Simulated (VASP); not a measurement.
```yaml
crystal:
  lattice:
    - [3.95255, 0.00000, 0.00000]
    - [0.00000, 3.95255, 0.00000]
    - [0.00000, 0.00000, 3.95255]
  atoms:
    - { symbol: Ba, position: [0.00000, 0.00000, 0.00000] }
    - { symbol: Ti, position: [0.50000, 0.50000, 0.50000] }
    - { symbol: O, position: [0.50000, 0.00000, 0.50000] }
    - { symbol: O, position: [0.00000, 0.50000, 0.50000] }
    - { symbol: O, position: [0.50000, 0.50000, 0.00000] }
```

Level of theory: LDA (Ceperley-Alder, Perdew-Zunger), VASP's LDA PAW potentials (set 64) (plane waves; VASP). Numerical set-up: 600 eV cut-off, 8×8×8 Γ-centred mesh, Gaussian smearing of 0.050 eV, potentials Ba_sv Ti_sv O.

Unless said otherwise, spin-orbit coupling is left out, though it shifts the bands of the heavy elements here.

Each row applies one change to this cell, which was relaxed at other settings and keeps the small stress of the first row; at a fixed cut-off the stress holds a Pulay part, so it need not integrate to ΔE exactly. Stress is in GPa, positive when the cell is compressed; gaps are those on the k-mesh, and 0.00 means metallic.

| change | ΔE (meV/atom) | σxx | σyy | σzz | largest shear component, with its sign (GPa) | largest force (eV/Å) | gap (eV) |
|---|---|---|---|---|---|---|---|
| none | 0.0 | -0.38 | -0.38 | -0.38 | 0.00 | 0.000 | 1.73 |
| biaxial strain of +0.5 % in the xy plane | 0.9 | -2.61 | -2.61 | -1.53 | 0.00 | 0.000 | 1.70 |
| biaxial strain of -0.5 % in the xy plane | 0.9 | 2.00 | 2.00 | 0.83 | 0.00 | 0.000 | 1.73 |
| biaxial strain of +1.0 % in the xy plane | 3.5 | -4.70 | -4.70 | -2.64 | 0.00 | 0.000 | 1.67 |
| biaxial strain of -1.0 % in the xy plane | 3.6 | 4.52 | 4.52 | 2.08 | 0.00 | 0.000 | 1.74 |
| biaxial strain of +1.5 % in the xy plane | 7.7 | -6.67 | -6.67 | -3.71 | 0.00 | 0.000 | 1.64 |
| biaxial strain of -1.5 % in the xy plane | 8.4 | 7.21 | 7.21 | 3.37 | 0.00 | 0.000 | 1.74 |
| biaxial strain of +2.0 % in the xy plane | (withheld) | (withheld) | (withheld) | (withheld) | (withheld) | (withheld) | (withheld) |
| biaxial strain of -2.0 % in the xy plane | 15.2 | 10.06 | 10.06 | 4.72 | 0.00 | 0.000 | 1.75 |
| biaxial strain of +2.5 % in the xy plane | (withheld) | (withheld) | (withheld) | (withheld) | (withheld) | (withheld) | (withheld) |
| biaxial strain of -2.5 % in the xy plane | 24.1 | 13.09 | 13.09 | 6.11 | 0.00 | 0.000 | 1.75 |
| biaxial strain of +3.0 % in the xy plane | 29.0 | -11.87 | -11.87 | -6.66 | 0.00 | 0.000 | 1.56 |
| biaxial strain of -3.0 % in the xy plane | 35.4 | 16.31 | 16.31 | 7.57 | 0.00 | 0.000 | 1.76 |

### Question
Some entries are withheld; supply them.

### Answer

- biaxial strain of +2.5 % in the xy plane, ΔE (meV/atom): 20.5
- biaxial strain of +2.5 % in the xy plane, σxx: -10.25
- biaxial strain of +2.5 % in the xy plane, σyy: -10.25
- biaxial strain of +2.5 % in the xy plane, σzz: -5.72
- biaxial strain of +2.5 % in the xy plane, largest shear component, with its sign (GPa): 0.00
- biaxial strain of +2.5 % in the xy plane, largest force (eV/Å): 0.000
- biaxial strain of +2.5 % in the xy plane, gap (eV): 1.59
- biaxial strain of +2.0 % in the xy plane, ΔE (meV/atom): 13.4
- biaxial strain of +2.0 % in the xy plane, σxx: -8.51
- biaxial strain of +2.0 % in the xy plane, σyy: -8.51
- biaxial strain of +2.0 % in the xy plane, σzz: -4.73
- biaxial strain of +2.0 % in the xy plane, largest shear component, with its sign (GPa): 0.00
- biaxial strain of +2.0 % in the xy plane, largest force (eV/Å): 0.000
- biaxial strain of +2.0 % in the xy plane, gap (eV): 1.61

Failed runs are left out, and for metals the shear rows, which the mesh's noise covers.

The compound is BaTiO3 in the cubic perovskite structure, the ideal cubic form; the compound distorts at low or room temperature.
